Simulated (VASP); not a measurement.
# SOF₂: constrained molecular dynamics

SOF₂, molecule in box, 4 atoms in the cell. PBE, constrained or biased molecular dynamics; PAW potentials O, S, F (PBE set).

Held coordinates: R 2 1.

## Input

INCAR:
```
SYSTEM = SOF2
ALGO = Normal
EDIFF = 1E-5
ENCUT = 400
IBRION = 0
ISIF = 2
ISMEAR = 0
ISYM = 0
LBLUEOUT = .True.
LCHARG = .False.
LREAL = .False.
LWAVE = .False.
MDALGO = 2
NELMIN = 4
NSW = 40
POTIM = 1.0
PREC = Normal
RANDOM_SEED = 926595 0 0
SIGMA = 0.02
SMASS = 0
TEBEG = 400
```

KPOINTS:
```
k-points
0
Gamma
  1 1 1
```

ICONST:
```
R 2 1 0
R 2 3 7
A 1 2 3 7
M 2 1 3 7
P 2 1 2 3 7
W 2 1 1.7 9 14 7
cX 2 7
X 1 7
```

POSCAR:
```
SOF2
1.0
    8.5000000000      0.0000000000      0.0000000000
    0.0000000000      7.5000000000      0.0000000000
    0.0000000000      0.0000000000      8.5000000000
O S F
1 1 2
Direct
    0.6209882400      0.4849066700      0.3658294100
    0.4934941200      0.4192000000      0.4566647100
    0.3790117600      0.5832533400      0.4856176500
    0.5516823600      0.4167466600      0.6341705900
```

Commands:
```
cat potpaw_PBE.64/O/POTCAR potpaw_PBE.64/S/POTCAR potpaw_PBE.64/F/POTCAR > POTCAR
mpirun -np 1 vasp_gam > vasp.out
```

## Result

- Mean force dA/dxi (eV per unit): -0.81

The thermostat is set to 400 K; after its first fifth the run averages 435 K.

The constraints are off by 5.0e-06 at most, with SHAKETOL = 1e-05.

ICONST:
```
R 2 1 0
R 2 3 7
A 1 2 3 7
M 2 1 3 7
P 2 1 2 3 7
W 2 1 1.7 9 14 7
cX 2 7
X 1 7
```

REPORT:
```
MDALGO =   2
               SCALING =       0
                 CNEXP =     9.000   14.000
           EQUI_REGIME =      0
          SHAKEMAXITER =      1000
              SHAKETOL =   0.100000E-04
          SHAKETOLSOFT =   0.100000E-04
              SHAKESCA =    2.00000000
           RANDOM_SEED =            926595                0                0

   original number of atomic DOF:          9
   number of independent constraints:      1
   number of active DOF:                   8

========================================
         MD step No.       1
========================================

  Atomic velocities initialized by STEP_tb

  >Monit_coord
   mc> R          1.58788
   mc> A          1.85799
   mc> M          0.90254
   mc> P          0.89361
   mc> W          0.87291
   mc> cX         4.19470
   mc> X          0.62099

  SHAKE converged in    7 steps

  >Const_coord
   cc> R    1.41894   1.41895  0.450893E-05

  >Blue_moon
        lambda        |z|^(-1/2)    GkT           |z|^(-1/2)*(lambda+GkT)
   b_m> -0.314263E+00  0.326711E+01 -0.194983E-13 -0.102673E+01

  >Energies
                    E_tot             E_pot             E_kin               EPS                ES
[... 57 lines left out ...]
   mc> M          0.95973
   mc> P          0.85436
   mc> W          0.87290
   mc> cX         4.17507
   mc> X          0.60440

  SHAKE converged in    8 steps

  >Const_coord
   cc> R    1.41894   1.41895  0.447651E-05

  >Blue_moon
        lambda        |z|^(-1/2)    GkT           |z|^(-1/2)*(lambda+GkT)
   b_m> -0.628942E+00  0.326711E+01 -0.112397E-13 -0.205482E+01

  >Energies
                    E_tot             E_pot             E_kin               EPS                ES
   e_b>   -0.18661296E+02   -0.18817641E+02    0.38099857E+00    0.10549298E-01   -0.23484264E+00

  >Temperature
               T_sim     T_inst
   tmprt>    400.000   1105.319

  >Thermostat:
           s(n+1) sdot(n+1)      s(n)   sdot(n)        Qs
   s_b>  -0.81336   0.04757  -0.85163   0.02897   0.00336

           RANDOM_SEED =            926595               24                0
```

Limits: the run is only 0.04 ps long, so its averages are rough.

VASP 6.6.1 took 104 s on 1 core (Intel Xeon Platinum 8259CL @ 2.50GHz (Skylake/Cascade Lake)), a shared host.
